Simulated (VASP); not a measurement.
Computed with revTPSS meta-GGA, VASP's PBE PAW potentials (set 64) (plane waves; VASP 6.6.1).

The input files of a VASP run:

**KPOINTS**
```
Automatic mesh
0
Gamma
8 8 4
0 0 0
```

INCAR:
```
ALGO = Normal
EDIFF = 1E-7
ENCUT = 520
ISIF = 2
ISMEAR = -5
LASPH = .True.
LCHARG = .False.
LEFG = .True.
LMAXMIX = 4
LMIXTAU = .True.
LORBIT = 11
LREAL = .False.
LWAVE = .False.
METAGGA = RTPSS
NEDOS = 601
NELM = 100
PREC = Accurate
SYSTEM = ZrS2
```

**POSCAR**
```
ZrS2
1
    1.8337341473    -3.1761207329    -0.0000000000
    1.8337341473     3.1761207329    -0.0000000000
    0.0000000000     0.0000000000     6.3042498725
Zr S
1 2
Direct
  0.0000000000   0.0000000000   0.0000000000
  0.3333330000   0.6666670000   0.2307863389
  0.6666670000   0.3333330000   0.7692136611
```

**KPOINTS_OPT**
```
k-points along high-symmetry lines
6
Line-mode
Reciprocal
  0.000000   0.000000   0.000000 ! GAMMA
  0.500000  -0.000000   0.000000 ! M

  0.500000  -0.000000   0.000000 ! M
  0.333333   0.333333   0.000000 ! K

  0.333333   0.333333   0.000000 ! K
  0.000000   0.000000   0.000000 ! GAMMA

  0.000000   0.000000   0.000000 ! GAMMA
  0.000000   0.000000   0.500000 ! A

  0.000000   0.000000   0.500000 ! A
  0.500000  -0.000000   0.500000 ! L

  0.500000  -0.000000   0.500000 ! L
  0.333333   0.333333   0.500000 ! H

  0.333333   0.333333   0.500000 ! H
  0.000000   0.000000   0.500000 ! A

  0.500000  -0.000000   0.500000 ! L
  0.500000  -0.000000   0.000000 ! M

  0.333333   0.333333   0.500000 ! H
  0.333333   0.333333   0.000000 ! K
```

POTCAR, in this order: Zr_sv S (PBE.64 set). Program: vasp_std.

What VASP printed:

**OSZICAR**
```
       N       E                     dE             d eps       ncg     rms          rms(c)
DAV:   1     0.252535304566E+03    0.25254E+03   -0.14892E+04  1120   0.213E+03
DAV:   2     0.514810646689E+02   -0.20105E+03   -0.19854E+03  1536   0.354E+02
DAV:   3     0.363519658664E+02   -0.15129E+02   -0.15093E+02  1624   0.114E+02
DAV:   4     0.358728391221E+02   -0.47913E+00   -0.47903E+00  1944   0.180E+01
DAV:   5     0.358706738319E+02   -0.21653E-02   -0.21653E-02  1624   0.109E+00    0.344E+01
DAV:   6    -0.147108888200E+02   -0.50582E+02   -0.20421E+02  1120   0.176E+02    0.749E+00
DAV:   7    -0.123956088566E+02    0.23153E+01   -0.11214E+01  1432   0.377E+01    0.621E+00
DAV:   8    -0.119406456413E+02    0.45496E+00   -0.91899E-01  1312   0.103E+01    0.423E+00
DAV:   9    -0.128487545304E+02   -0.90811E+00   -0.94024E-01  1360   0.953E+00    0.171E+00
DAV:  10    -0.128161480095E+02    0.32607E-01   -0.70916E-02  1824   0.233E+00    0.119E+00
DAV:  11    -0.128388936604E+02   -0.22746E-01   -0.54224E-02  1496   0.192E+00    0.570E-01
DAV:  12    -0.128536926695E+02   -0.14799E-01   -0.97494E-03  1672   0.110E+00    0.368E-01
DAV:  13    -0.128430168862E+02    0.10676E-01   -0.37782E-03  1336   0.692E-01    0.169E-01
DAV:  14    -0.128553292900E+02   -0.12312E-01   -0.81535E-03  1704   0.897E-01    0.124E-01
DAV:  15    -0.128554343483E+02   -0.10506E-03   -0.72194E-04  1536   0.245E-01    0.468E-02
DAV:  16    -0.128555528677E+02   -0.11852E-03   -0.34844E-05  1576   0.639E-02    0.288E-02
DAV:  17    -0.128555586871E+02   -0.58195E-05   -0.45897E-05  1424   0.564E-02    0.150E-02
DAV:  18    -0.128555722663E+02   -0.13579E-04   -0.47085E-06  1440   0.266E-02    0.769E-03
DAV:  19    -0.128555662449E+02    0.60213E-05   -0.40290E-06  1408   0.229E-02    0.392E-03
DAV:  20    -0.128555734559E+02   -0.72109E-05   -0.10541E-06  1552   0.114E-02    0.275E-03
DAV:  21    -0.128555739310E+02   -0.47518E-06   -0.15798E-07  1176   0.312E-03    0.279E-03
DAV:  22    -0.128555739444E+02   -0.13339E-07   -0.30124E-07  1168   0.528E-03
   1 F= -.12855574E+02 E0= -.12855574E+02  d E =0.000000E+00
       N       E                     dE             ncg
       N       E                     dE             ncg
```

File OUTCAR:
```
------------------------ aborting loop because EDIFF is reached ----------------------------------------
  FORCE on cell =-STRESS in cart. coord.  units (eV):
  Direction    XX          YY          ZZ          XY          YZ          ZX
  --------------------------------------------------------------------------------------
  Total       -0.0930185     -0.0930185      0.0711344      0.0000000      0.0000000      0.0000000
  in kB       -2.0294719     -2.0294719      1.5520055      0.0000000      0.0000000      0.0000000
  external PRESSURE =      -0.8356461 kB  Pullay stress =       0.0000000 kB
  volume of cell :       73.43
      direct lattice vectors                 reciprocal lattice vectors
     1.833734147 -3.176120733  0.000000000     0.272667661 -0.157424746  0.000000000
     1.833734147  3.176120733  0.000000000     0.272667661  0.157424746  0.000000000
     0.000000000  0.000000000  6.304249872     0.000000000  0.000000000  0.158623154
 POSITION                                       TOTAL-FORCE (eV/Angst)
 -----------------------------------------------------------------------------------
      0.00000      0.00000      0.00000         0.000000     -0.000000      0.000000
      1.83373      1.05871      1.45493        -0.000000      0.000000      0.010741
      1.83373     -1.05871      4.84932         0.000000     -0.000000     -0.010741
 -----------------------------------------------------------------------------------
    total drift:                               -0.000000     -0.000000      0.000000
  FREE ENERGIE OF THE ION-ELECTRON SYSTEM (eV)
  ---------------------------------------------------
  free  energy   TOTEN  =       -12.8555739444 eV

  energy  without entropy=      -12.8555739444  energy(sigma->0) =      -12.85557394

 total charge

# of ion       s       p       d       tot
------------------------------------------
    1        2.165   6.017   1.390   9.572
    2        1.332   2.417   0.000   3.749
    3        1.332   2.417   0.000   3.749
--------------------------------------------------
tot          4.828  10.850   1.390  17.069

 Electric field gradients after diagonalization (V/A^2)
 (convention: |V_zz| > |V_xx| > |V_yy|)
----------------------------------------------------------------------
 ion       V_xx      V_yy      V_zz     asymmetry (V_yy - V_xx)/ V_zz
----------------------------------------------------------------------
   1       5.597     5.597   -11.195       0.000
   2      -0.228    -0.228     0.456       0.002
   3      -0.228    -0.228     0.456       0.002
```
(Selected blocks of OUTCAR.)

Without a dispersion term in the relaxation, distances and binding between the weakly bound layers, chains or molecules are unreliable, and so is what depends on them.

The compound is ZrS2 in the 1T layered structure. It was relaxed first, which changed the volume by +9 %.
